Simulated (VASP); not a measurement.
Level of theory: PBEsol GGA, VASP's PBE PAW potentials (set 64) (plane waves; VASP).

Input for VASP

### KPOINTS
```
Automatic mesh
0
Gamma
11 11 11
0 0 0
```

### INCAR
```
ALGO  =  Normal
EDIFF  =  1E-6
EDIFFG  =  -0.02
ENCUT  =  500
GGA  =  PS
IBRION  =  2
ISIF  =  3
ISMEAR  =  1
LASPH  =  .True.
LCHARG  =  .False.
LMAXMIX  =  4
LREAL  =  .False.
LWAVE  =  .False.
NELM  =  100
NSW  =  40
PREC  =  Accurate
PSTRESS  =  100
SIGMA  =  0.1
SYSTEM  =  Sb
```

POSCAR:
```
Sb
1
    3.6141785624    -2.0754011566    -0.0652458487
    3.6141785624     2.0754011566    -0.0652458487
    2.4839999004     0.0000000000     3.3471729336
Sb
2
Direct
  0.2490470902   0.2490470902   0.2490470895
  0.7509529098   0.7509529098   0.7509529105
```

POTCAR, in this order: Sb (PBE.64 set). Program: vasp_std.

The run wrote:

File OUTCAR:
```
 ion  position               nearest neighbor table
   1  0.249  0.249  0.249-   2 2.93   2 2.93   2 2.93   2 2.95   2 2.95   2 2.95
   2  0.751  0.751  0.751-   1 2.93   1 2.93   1 2.93   1 2.95   1 2.95   1 2.95
  LATTYP: Found a trigonal (rhomboedric) cell.
 ALAT       =     4.1681930932
 COS(alpha) =     0.5041623583
 Subroutine PRICEL returns:
 Original cell was already a primitive cell.
 Subroutine GETGRP returns: Found 12 space group operations
The static configuration has the point symmetry D_3d.
The dynamic configuration has the point symmetry D_3d.
 Subroutine INISYM returns: Found 12 space group operations
 Subroutine IBZKPT returns following result:
 Found    146 irreducible k-points:

 Following reciprocal coordinates:
            Coordinates               Weight
  0.000000  0.000000  0.000000      1.000000
  0.090909  0.000000  0.000000      6.000000
  0.181818  0.000000  0.000000      6.000000
  0.272727 -0.000000  0.000000      6.000000
  0.363636  0.000000  0.000000      6.000000
  0.454545 -0.000000  0.000000      6.000000
  0.090909  0.090909  0.000000      6.000000
  0.181818  0.090909  0.000000     12.000000
  0.272727  0.090909  0.000000     12.000000
  0.363636  0.090909  0.000000     12.000000
  0.454545  0.090909  0.000000     12.000000
 -0.454545  0.090909 -0.000000     12.000000
 -0.363636  0.090909 -0.000000     12.000000
 -0.272727  0.090909 -0.000000     12.000000
 -0.181818  0.090909 -0.000000     12.000000
 -0.090909  0.090909  0.000000      6.000000
  0.181818  0.181818  0.000000      6.000000
  0.272727  0.181818  0.000000     12.000000
  0.363636  0.181818  0.000000     12.000000
  0.454545  0.181818  0.000000     12.000000
 -0.454545  0.181818 -0.000000     12.000000
 -0.363636  0.181818 -0.000000     12.000000
 -0.272727  0.181818 -0.000000     12.000000
...
```

**OSZICAR**
```
       N       E                     dE             d eps       ncg     rms          rms(c)
DAV:   1     0.386809902885E+02    0.38681E+02   -0.37153E+03  2628   0.863E+02
DAV:   2    -0.727811752001E+01   -0.45959E+02   -0.44954E+02  3607   0.129E+02
DAV:   3    -0.888200159161E+01   -0.16039E+01   -0.15669E+01  3261   0.286E+01
DAV:   4    -0.889683934855E+01   -0.14838E-01   -0.14844E-01  3320   0.290E+00
DAV:   5    -0.889693928551E+01   -0.99937E-04   -0.99927E-04  3220   0.250E-01    0.353E+00
DAV:   6    -0.888782693512E+01    0.91124E-02   -0.10070E-03  3176   0.249E-01    0.215E+00
DAV:   7    -0.888244418816E+01    0.53827E-02   -0.22245E-03  2829   0.382E-01    0.567E-02
DAV:   8    -0.888245117825E+01   -0.69901E-05   -0.53334E-05  3111   0.552E-02    0.127E-02
DAV:   9    -0.888245281824E+01   -0.16400E-05   -0.48425E-06  3214   0.174E-02    0.285E-03
DAV:  10    -0.888245303474E+01   -0.21650E-06   -0.85353E-07  1683   0.595E-03
   1 F= -.57063911E+01 E0= -.57063298E+01  d E =-.570639E+01
```

File OUTCAR:
```
------------------------ aborting loop because EDIFF is reached ----------------------------------------
  FORCE on cell =-STRESS in cart. coord.  units (eV):
  Direction    XX          YY          ZZ          XY          YZ          ZX
  --------------------------------------------------------------------------------------
  Total        3.1864930      3.1761279      3.1772707      0.0000000     -0.0000000      0.0034269
  in kB      100.3284291    100.0020769    100.0380582      0.0000000     -0.0000000      0.1078985
  external PRESSURE =       0.1228548 kB  Pullay stress =     100.0000000 kB
  volume of cell :       50.89
      direct lattice vectors                 reciprocal lattice vectors
     3.614178562 -2.075401157 -0.065245849     0.136515091 -0.240917279 -0.101310413
     3.614178562  2.075401157 -0.065245849     0.136515091  0.240917279 -0.101310413
     2.483999900  0.000000000  3.347172934     0.005322129  0.000000000  0.294809934
 POSITION                                       TOTAL-FORCE (eV/Angst)
 -----------------------------------------------------------------------------------
      2.41883      0.00000      0.80111         0.007801      0.000000      0.002584
      7.29352      0.00000      2.41558        -0.007801      0.000000     -0.002584
 -----------------------------------------------------------------------------------
    total drift:                                0.000000      0.000000     -0.000000
  FREE ENERGIE OF THE ION-ELECTRON SYSTEM (eV)
  ---------------------------------------------------
  free  energy   TOTEN  =        -8.8824530347 eV

  energy  without entropy=       -8.8822691833  energy(sigma->0) =       -8.88239175
  enthalpy is  TOTEN    =        -5.7063911245 eV   P V=        3.1760619102

 reached required accuracy - stopping structural energy minimisation
```
(Selected blocks of OUTCAR.)

The compound is Sb in the a7 structure. It was relaxed first under an external pressure of 10 GPa.
